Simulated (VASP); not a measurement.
Level of theory: PBE GGA, VASP's PBE PAW potentials (set 64) (plane waves; VASP 6.6.1).

The input files of a VASP run:

File POSCAR:
```
Al36H less a layer
1.0
  8.5611533216   0.0000000000   0.0000000000
  4.2805771590   7.4141765066   0.0000000000
  0.0000000000   0.0000000000  20.9409509579
Al H
27 1
Cartesian
  1.4268575154   0.8237965658   9.3054466134
  4.2805724356   0.8237965658   9.3054466134
  7.1342959169   0.8237965658   9.3054466134
  2.8537151416   3.2951862633   9.3054466134
  5.7074300617   3.2951862633   9.3054466134
  8.5611535430   3.2951862633   9.3054466134
  4.2805770483   5.7665833750   9.3054466134
  7.1342919684   5.7665833750   9.3054466134
  9.9880154497   5.7665833750   9.3054466134
  0.0000001107   1.6475931316  11.6355043445
  2.8537150309   1.6475931316  11.6355043445
  5.7074385122   1.6475931316  11.6355043445
  1.4268620174   4.1189902433  11.6355043445
  4.2805769376   4.1189902433  11.6355043445
  7.1343004189   4.1189902433  11.6355043445
  2.8537196436   6.5903799408  11.6355043445
  5.7074345637   6.5903799408  11.6355043445
  8.5611580450   6.5903799408  11.6355043445
  0.0000000000   0.0000000000  13.9655620757
  2.8537149201   0.0000000000  13.9655620757
  5.7074384015   0.0000000000  13.9655620757
  1.4268576261   2.4713896975  13.9655620757
  4.2805725463   2.4713896975  13.9655620757
  7.1342960276   2.4713896975  13.9655620757
  2.8537195329   4.9427868091  13.9655620757
  5.7074344530   4.9427868091  13.9655620757
  8.5611579343   4.9427868091  13.9655620757
  5.7074300617   3.2951862633  14.9046380805
```

**KPOINTS**
```
kpoints
0
Monkhorst Pack
2 2 1
0 0 0
```

**INCAR**
```
# general
SYSTEM = Al36H less a layer
PREC   = Normal
ENCUT  = 400   # plane-wave cut-off (eV)
LREAL  = Auto
LASPH  = .TRUE.   # aspherical one-centre terms
ISYM   = 0

# electronic loop
EDIFF  = 1E-5
NELM   = 100   # most electronic steps
NELMIN = 4
ALGO   = Fast   # Davidson, then RMM-DIIS

# smearing
ISMEAR = 1
SIGMA  = 0.1   # width (eV)

# functional
GGA    = PE   # PBE

# ions
IBRION = 2   # conjugate gradients
NSW    = 60
ISIF   = 2   # forces and stress, cell fixed
EDIFFG = -0.03

# output
LWAVE  = .FALSE.
LCHARG = .FALSE.
```

POTCAR, in this order: Al H (PBE.64 set). Program: vasp_std.

Output

OUTCAR:
```
 ion  position               nearest neighbor table
   1  0.111  0.111  0.444-   6 2.85   8 2.85   2 2.85   3 2.85   4 2.85   7 2.85  10 2.85  17 2.85
                            11 2.85
   2  0.444  0.111  0.444-   4 2.85   1 2.85   5 2.85   8 2.85   9 2.85  11 2.85  18 2.85   3 2.85
                            12 2.85
   3  0.778  0.111  0.444-   7 2.85   1 2.85   6 2.85   9 2.85   5 2.85  12 2.85  16 2.85  10 2.85
                             2 2.85
   4  0.111  0.444  0.444-   2 2.85   5 2.85   6 2.85   1 2.85   9 2.85  13 2.85  11 2.85   7 2.85
                            14 2.85
   5  0.444  0.444  0.444-   4 2.85   2 2.85   3 2.85   7 2.85  14 2.85  12 2.85   6 2.85   8 2.85
                            15 2.85
   6  0.778  0.444  0.444-   1 2.85   4 2.85   3 2.85  15 2.85  10 2.85   8 2.85   5 2.85   9 2.85
                            13 2.85
   7  0.111  0.778  0.444-   3 2.85   8 2.85   9 2.85   1 2.85   5 2.85  16 2.85  14 2.85  17 2.85
                             4 2.85
   8  0.444  0.778  0.444-   1 2.85   7 2.85   2 2.85  17 2.85  15 2.85   6 2.85   9 2.85   5 2.85
                            18 2.85
   9  0.778  0.778  0.444-   7 2.85   3 2.85   2 2.85   4 2.85  18 2.85  13 2.85  16 2.85   8 2.85
                             6 2.85
  10  0.889  0.222  0.556-  17 2.85  12 2.85  11 2.85  16 2.85  15 2.85   1 2.85  24 2.85   6 2.85
                            19 2.85   3 2.85  22 2.85  13 2.85
  11  0.222  0.222  0.556-  10 2.85  17 2.85  18 2.85  13 2.85   2 2.85  22 2.85   4 2.85  20 2.85
                             1 2.85  23 2.85  12 2.85  14 2.85
  12  0.556  0.222  0.556-  16 2.85  10 2.85  18 2.85   3 2.85  21 2.85   5 2.85  24 2.85  14 2.85
                            11 2.85  15 2.85  23 2.85   2 2.85
  13  0.889  0.556  0.556-  18 2.85  15 2.85  14 2.85  16 2.85  11 2.85  27 2.85   4 2.85   9 2.85
                            25 2.85  10 2.85  22 2.85   6 2.85
  14  0.222  0.556  0.556-  16 2.85  13 2.85  17 2.85  25 2.85   5 2.85   7 2.85  26 2.85  12 2.85
                            15 2.85  11 2.85  23 2.85   4 2.85
  15  0.556  0.556  0.556-  13 2.85  18 2.85  17 2.85  10 2.85   6 2.85   8 2.85  27 2.85  14 2.85
                            12 2.85  26 2.85  24 2.85   5 2.85
  16  0.889  0.889  0.556-  12 2.85  14 2.85  18 2.85  17 2.85  13 2.85  10 2.85   7 2.85  21 2.85
                             3 2.85  25 2.85   9 2.85  19 2.85
  17  0.222  0.889  0.556-  10 2.85  16 2.85  14 2.85  11 2.85  15 2.85   8 2.85  19 2.85   1 2.85
                            26 2.85   7 2.85  20 2.85  18 2.85
  18  0.556  0.889  0.556-  13 2.85  16 2.85  15 2.85  12 2.85  11 2.85   9 2.85  27 2.85   2 2.85
                            21 2.85  17 2.85  20 2.85   8 2.85
  19  0.000  0.000  0.667-  24 2.85  26 2.85  20 2.85  21 2.85  25 2.85  22 2.85  17 2.85  10 2.85
                            16 2.85
  20  0.333  0.000  0.667-  22 2.85  19 2.85  23 2.85  26 2.85  27 2.85  11 2.85  17 2.85  21 2.85
...
```

**OSZICAR**
```
       N       E                     dE             d eps       ncg     rms          rms(c)
DAV:   1     0.281854953806E+03    0.28185E+03   -0.21488E+04   672   0.842E+02
DAV:   2    -0.803196992369E+02   -0.36217E+03   -0.34671E+03   888   0.165E+02
DAV:   3    -0.101600888962E+03   -0.21281E+02   -0.20545E+02   864   0.408E+01
DAV:   4    -0.102653019256E+03   -0.10521E+01   -0.10422E+01  1120   0.947E+00
DAV:   5    -0.102678424223E+03   -0.25405E-01   -0.25392E-01  1024   0.164E+00    0.826E+00
RMM:   6    -0.982327545116E+02    0.44457E+01   -0.12745E+01   697   0.450E+00    0.443E+00
RMM:   7    -0.976492364609E+02    0.58352E+00   -0.25328E+00   699   0.330E+00    0.192E+00
RMM:   8    -0.974760206924E+02    0.17322E+00   -0.69925E-01   719   0.205E+00    0.657E-01
RMM:   9    -0.974653884849E+02    0.10632E-01   -0.20222E-01   895   0.111E+00    0.596E-01
RMM:  10    -0.974457666338E+02    0.19622E-01   -0.42922E-02   697   0.549E-01    0.177E-01
RMM:  11    -0.974385363212E+02    0.72303E-02   -0.13287E-02   705   0.298E-01    0.133E-01
RMM:  12    -0.974506940644E+02   -0.12158E-01   -0.63220E-02   765   0.389E-01    0.161E-01
RMM:  13    -0.974475357132E+02    0.31584E-02   -0.80610E-03   698   0.191E-01    0.502E-02
RMM:  14    -0.974505283551E+02   -0.29926E-02   -0.42940E-03   721   0.142E-01    0.294E-02
RMM:  15    -0.974521375869E+02   -0.16092E-02   -0.53860E-04   739   0.751E-02    0.264E-02
RMM:  16    -0.974524180045E+02   -0.28042E-03   -0.24467E-04   667   0.403E-02    0.206E-02
RMM:  17    -0.974526409465E+02   -0.22294E-03   -0.23560E-04   615   0.318E-02    0.842E-03
RMM:  18    -0.974527584615E+02   -0.11752E-03   -0.64357E-05   563   0.182E-02    0.474E-03
RMM:  19    -0.974532806176E+02   -0.52216E-03   -0.12537E-04   607   0.205E-02    0.798E-03
RMM:  20    -0.974534202062E+02   -0.13959E-03   -0.20408E-05   488   0.113E-02    0.357E-03
RMM:  21    -0.974535121237E+02   -0.91917E-04   -0.24326E-05   491   0.978E-03    0.174E-03
RMM:  22    -0.974535360437E+02   -0.23920E-04   -0.38896E-06   402   0.609E-03    0.184E-03
RMM:  23    -0.974535465624E+02   -0.10519E-04   -0.11127E-06   348   0.453E-03    0.148E-03
RMM:  24    -0.974535480244E+02   -0.14620E-05   -0.24992E-07   230   0.357E-03
   1 F= -.97453548E+02 E0= -.97450761E+02  d E =-.974535E+02
       N       E                     dE             d eps       ncg     rms          rms(c)
DAV:   1    -0.974850446767E+02   -0.31498E-01   -0.24685E-01   784   0.179E+00    0.180E-01
RMM:   2    -0.974873399386E+02   -0.22953E-02   -0.31216E-02   716   0.565E-01    0.786E-02
RMM:   3    -0.974875871708E+02   -0.24723E-03   -0.47429E-03   781   0.228E-01    0.708E-02
RMM:   4    -0.974876254637E+02   -0.38293E-04   -0.12696E-03   907   0.113E-01    0.776E-02
RMM:   5    -0.974875950470E+02    0.30417E-04   -0.19612E-04   729   0.459E-02    0.450E-02
RMM:   6    -0.974875868286E+02    0.82185E-05   -0.22427E-04   693   0.382E-02    0.278E-02
RMM:   7    -0.974875797036E+02    0.71249E-05   -0.25784E-05   455   0.189E-02
   2 F= -.97487580E+02 E0= -.97484035E+02  d E =-.340317E-01
       N       E                     dE             d eps       ncg     rms          rms(c)
DAV:   1    -0.975034788241E+02   -0.15892E-01   -0.71182E-01   720   0.305E+00    0.293E-01
RMM:   2    -0.975097890548E+02   -0.63102E-02   -0.86555E-02   717   0.962E-01    0.135E-01
RMM:   3    -0.975104355967E+02   -0.64654E-03   -0.13171E-02   771   0.386E-01    0.131E-01
RMM:   4    -0.975105100590E+02   -0.74462E-04   -0.32149E-03   894   0.191E-01    0.144E-01
RMM:   5    -0.975104302488E+02    0.79810E-04   -0.53434E-04   787   0.793E-02    0.917E-02
RMM:   6    -0.975104077087E+02    0.22540E-04   -0.80686E-04   731   0.685E-02    0.642E-02
RMM:   7    -0.975103806994E+02    0.27009E-04   -0.75215E-05   645   0.304E-02    0.248E-02
RMM:   8    -0.975103761250E+02    0.45744E-05   -0.19083E-04   681   0.299E-02    0.402E-02
RMM:   9    -0.975103721279E+02    0.39970E-05   -0.46057E-05   511   0.180E-02
   3 F= -.97510372E+02 E0= -.97505500E+02  d E =-.568241E-01
       N       E                     dE             d eps       ncg     rms          rms(c)
DAV:   1    -0.975162319678E+02   -0.58558E-02   -0.90624E-02   768   0.111E+00    0.739E-02
RMM:   2    -0.975162493718E+02   -0.17404E-04   -0.15082E-03   717   0.151E-01    0.356E-02
RMM:   3    -0.975162682831E+02   -0.18911E-04   -0.46462E-04   760   0.786E-02    0.155E-02
RMM:   4    -0.975162788516E+02   -0.10568E-04   -0.10934E-04   693   0.385E-02    0.156E-02
RMM:   5    -0.975162793879E+02   -0.53631E-06   -0.17282E-05   428   0.178E-02
   4 F= -.97516279E+02 E0= -.97511413E+02  d E =-.590726E-02
       N       E                     dE             d eps       ncg     rms          rms(c)
DAV:   1    -0.975240369307E+02   -0.77581E-02   -0.79840E-01   672   0.331E+00    0.210E-01
RMM:   2    -0.975241293029E+02   -0.92372E-04   -0.13088E-02   714   0.446E-01    0.102E-01
RMM:   3    -0.975242679836E+02   -0.13868E-03   -0.42840E-03   756   0.235E-01    0.461E-02
RMM:   4    -0.975243717224E+02   -0.10374E-03   -0.10725E-03   906   0.117E-01    0.450E-02
RMM:   5    -0.975243758954E+02   -0.41730E-05   -0.14773E-04   771   0.433E-02    0.404E-02
RMM:   6    -0.975243776156E+02   -0.17202E-05   -0.16283E-05   426   0.184E-02
   5 F= -.97524378E+02 E0= -.97519578E+02  d E =-.140055E-01
       N       E                     dE             d eps       ncg     rms          rms(c)
DAV:   1    -0.975269532206E+02   -0.25773E-02   -0.96238E-02   720   0.113E+00    0.117E-01
RMM:   2    -0.975269681191E+02   -0.14898E-04   -0.21004E-03   705   0.179E-01    0.593E-02
RMM:   3    -0.975270156413E+02   -0.47522E-04   -0.68115E-04   786   0.918E-02    0.341E-02
RMM:   4    -0.975269785973E+02    0.37044E-04   -0.17051E-04   729   0.449E-02    0.232E-02
RMM:   5    -0.975269882950E+02   -0.96978E-05   -0.51775E-05   576   0.246E-02
   6 F= -.97526988E+02 E0= -.97522206E+02  d E =-.261068E-02
       N       E                     dE             d eps       ncg     rms          rms(c)
DAV:   1    -0.975276581999E+02   -0.67960E-03   -0.68256E-02   720   0.954E-01    0.662E-02
RMM:   2    -0.975276577825E+02    0.41740E-06   -0.15042E-03   710   0.150E-01    0.305E-02
RMM:   3    -0.975276830996E+02   -0.25317E-04   -0.44750E-04   786   0.766E-02    0.230E-02
RMM:   4    -0.975276763633E+02    0.67362E-05   -0.10973E-04   696   0.372E-02    0.237E-02
RMM:   5    -0.975276803289E+02   -0.39656E-05   -0.18797E-05   423   0.178E-02
   7 F= -.97527680E+02 E0= -.97522914E+02  d E =-.330271E-02
```

OUTCAR:
```
------------------------ aborting loop because EDIFF is reached ----------------------------------------
  FORCE on cell =-STRESS in cart. coord.  units (eV):
  Direction    XX          YY          ZZ          XY          YZ          ZX
  --------------------------------------------------------------------------------------
  Total       -6.4489238     -6.4492369     -0.1870327      0.0002705     -0.0000119     -0.0000197
  in kB       -7.7733144     -7.7736918     -0.2254429      0.0003261     -0.0000144     -0.0000237
  external PRESSURE =      -5.2574830 kB  Pullay stress =       0.0000000 kB
  volume of cell :     1329.20
      direct lattice vectors                 reciprocal lattice vectors
     8.561153322  0.000000000  0.000000000     0.116806692 -0.067438381  0.000000000
     4.280577159  7.414176507  0.000000000     0.000000000  0.134876746  0.000000000
     0.000000000  0.000000000 20.940950958     0.000000000  0.000000000  0.047753323
 POSITION                                       TOTAL-FORCE (eV/Angst)
 -----------------------------------------------------------------------------------
      1.42686      0.82380      9.31099         0.000000      0.000001     -0.001382
      4.28832      0.82636      9.32113        -0.005668      0.005149      0.006012
      7.12654      0.82636      9.32113         0.005665      0.005151      0.006013
      2.85981      3.30061      9.32113         0.001626     -0.007485      0.006014
      5.70743      3.29519      9.31556        -0.000000     -0.000001      0.017658
      8.55505      3.30062      9.32113        -0.001630     -0.007482      0.006010
      4.27892      5.75858      9.32113         0.007294      0.002332      0.006011
      7.13594      5.75858      9.32113        -0.007294      0.002328      0.006013
      9.98801      5.76658      9.29209        -0.000001      0.000003     -0.002531
      8.56409      1.64590     11.61889         0.008443     -0.004870     -0.008941
      2.85078      1.64590     11.61889        -0.008445     -0.004875     -0.008945
      5.70744      1.66226     11.67814         0.000002     -0.006527      0.000708
      9.98801      4.11886     11.63847         0.000003      0.007974     -0.002294
      4.29328      4.11165     11.67814        -0.005657      0.003264      0.000708
      7.12159      4.11165     11.67814         0.005653      0.003264      0.000708
     11.41498      6.59044     11.63847        -0.006911     -0.003989     -0.002296
      5.70744      6.59377     11.61889         0.000003      0.009746     -0.008942
      8.56104      6.59044     11.63847         0.006906     -0.003986     -0.002295
      0.01367      0.00789     13.94326        -0.011497     -0.006636     -0.003482
      2.84005      0.00789     13.94326         0.011495     -0.006642     -0.003478
      5.70744      0.00183     13.95109         0.000003      0.008973      0.009297
      1.42686      2.45561     13.94326        -0.000004      0.013276     -0.003482
      4.21304      2.43240     13.96721        -0.004717     -0.002722     -0.008529
      7.20184      2.43240     13.96721         0.004718     -0.002725     -0.008530
      2.85530      4.94187     13.95109         0.007772     -0.004486      0.009296
      5.70744      5.02077     13.96721         0.000001      0.005449     -0.008530
      8.55957      4.94187     13.95109        -0.007770     -0.004486      0.009298
      5.70744      3.29519     14.82664         0.000008      0.000001     -0.010087
 -----------------------------------------------------------------------------------
    total drift:                                0.000010      0.000007     -0.112454
  FREE ENERGIE OF THE ION-ELECTRON SYSTEM (eV)
  ---------------------------------------------------
  free  energy   TOTEN  =       -97.5276803289 eV

  energy  without entropy=      -97.5133828342  energy(sigma->0) =      -97.52291450

 reached required accuracy - stopping structural energy minimisation
```
(Selected blocks of OUTCAR.)

CONTCAR:
```
Al36H less a layer
   1.00000000000000
     8.5611533216000009    0.0000000000000000    0.0000000000000000
     4.2805771589999999    7.4141765065999996    0.0000000000000000
     0.0000000000000000    0.0000000000000000   20.9409509579000002
  Al              H
    27     1
Direct
     0.1111108724535191    0.1111108076938586    0.4446308640847983
     0.4451761766566793    0.1114571850851266    0.4451149818046727
     0.7766991222330741    0.1114573351002843    0.4451149885444933
     0.1114571989188439    0.4451761693176482    0.4451149715520339
     0.4444441873260884    0.4444442197062645    0.4448489175832637
     0.7766991361229291    0.4451763149698720    0.4451150305267290
     0.1114573654129322    0.7766990726891020    0.4451150183374912
     0.4451763108199469    0.7766991322669836    0.4451150151282918
     0.7777775850639346    0.7777775077970999    0.4437283588857753
     0.8893468438177479    0.2219933056715921    0.5548405188177969
     0.2219934549910462    0.2219934770713585    0.5548405330958071
     0.5545662728846293    0.2242008142123555    0.5576698457455906
     0.8888976179488249    0.5555383912852476    0.5557756925951908
     0.2242009130033125    0.5545662637292494    0.5576698506348473
     0.5545665317021334    0.5545665325856224    0.5576698972062433
     0.8888976874611610    0.8888976395152327    0.5557756458635392
     0.2219933347045645    0.8893468591892124    0.5548405247293737
     0.5555384143112194    0.8888976438029419    0.5557756823834304
     0.0010645094492534    0.0010644361034467    0.6658368601901895
     0.3312042916839636    0.0010647576385103    0.6658368381957998
     0.6665433186626262    0.0002467356907672    0.6662109372018910
     0.0010648111149176    0.3312042421730770    0.6658368645659937
     0.3280741062377643    0.3280740644875669    0.6669809157461023
     0.6771856777334503    0.3280739185945159    0.6669808853145379
     0.0002467136216916    0.6665433630398498    0.6662109418678912
     0.3280738878041091    0.6771856924324998    0.6669808812532013
     0.6665433607077488    0.6665433809350810    0.6662109718298186
     0.4444442971518855    0.4444447372156305    0.7080215663152066
```

The cell holds a wide vacuum, so values per volume refer to the whole cell.

The cell is a thin slab with vacuum, built from Al (fcc): H adatom in a hollow site of the close-packed face, the starting or final state of a hop between such sites.
